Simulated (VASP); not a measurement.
Level of theory: PBEsol GGA, VASP's PBE PAW potentials (set 64) (plane waves; VASP).

Input for VASP

KPOINTS:
```
Automatic
0
G
 6 6 4
```

### INCAR
```
SYSTEM = CdI2
PREC = Accurate; ENCUT = 500; LREAL = .FALSE.
LASPH = .TRUE.
EDIFF = 1E-6; NELM = 100; ALGO = Normal
LMAXMIX = 4
ISMEAR = 0; SIGMA = 0.05
GGA = PS
IBRION = 2; NSW = 40; ISIF = 3
EDIFFG = -0.02
LWAVE = .FALSE.; LCHARG = .FALSE.
```

**POSCAR**
```
CdI2
1
    2.1107182112    -3.6558714664     0.0000000000
    2.1107182112     3.6558714664    -0.0000000000
    0.0000000000     0.0000000000     6.8535894830
Cd I
1 2
Direct
  1.0000000000   0.0000000000   0.0000000000
  0.3333330000   0.6666670000   0.2485938319
  0.6666670000   0.3333330000   0.7514061681
```

POTCAR, in this order: Cd I (PBE.64 set). Program: vasp_std.

Without a dispersion term in the relaxation, distances and binding between the weakly bound layers, chains or molecules are unreliable, and so is what depends on them. Unless said otherwise, spin-orbit coupling is left out, though it shifts the bands of the heavy elements here.

Task: What does the run give for the energy per atom (σ→0), volume per atom, band gap (on the k-mesh)?

Result: 
```yaml
energy per atom (σ→0): -2.125 eV/atom
band gap (on the k-mesh): 2.32 eV
volume_per_atom: 35.71 Å^3/atom
```

OSZICAR:
```
...
       N       E                     dE             d eps       ncg     rms          rms(c)
DAV:   1    -0.637928694873E+01   -0.43599E-02   -0.27760E-01   816   0.401E+00    0.515E-01
DAV:   2    -0.637621130319E+01    0.30756E-02   -0.14518E-02   829   0.131E+00    0.166E-01
DAV:   3    -0.637553147054E+01    0.67983E-03   -0.12553E-03   951   0.292E-01    0.124E-01
DAV:   4    -0.637533834742E+01    0.19312E-03   -0.35925E-04   873   0.127E-01    0.404E-02
DAV:   5    -0.637533273972E+01    0.56077E-05   -0.27081E-05  1016   0.464E-02    0.318E-02
DAV:   6    -0.637533247653E+01    0.26319E-06   -0.66897E-06   881   0.194E-02
   7 F= -.63753325E+01 E0= -.63753325E+01  d E =-.783885E-03
```

The compound is CdI2 in the 1T layered structure. This run relaxes it. Symmetry was kept, so distortions that lower it aren't found.
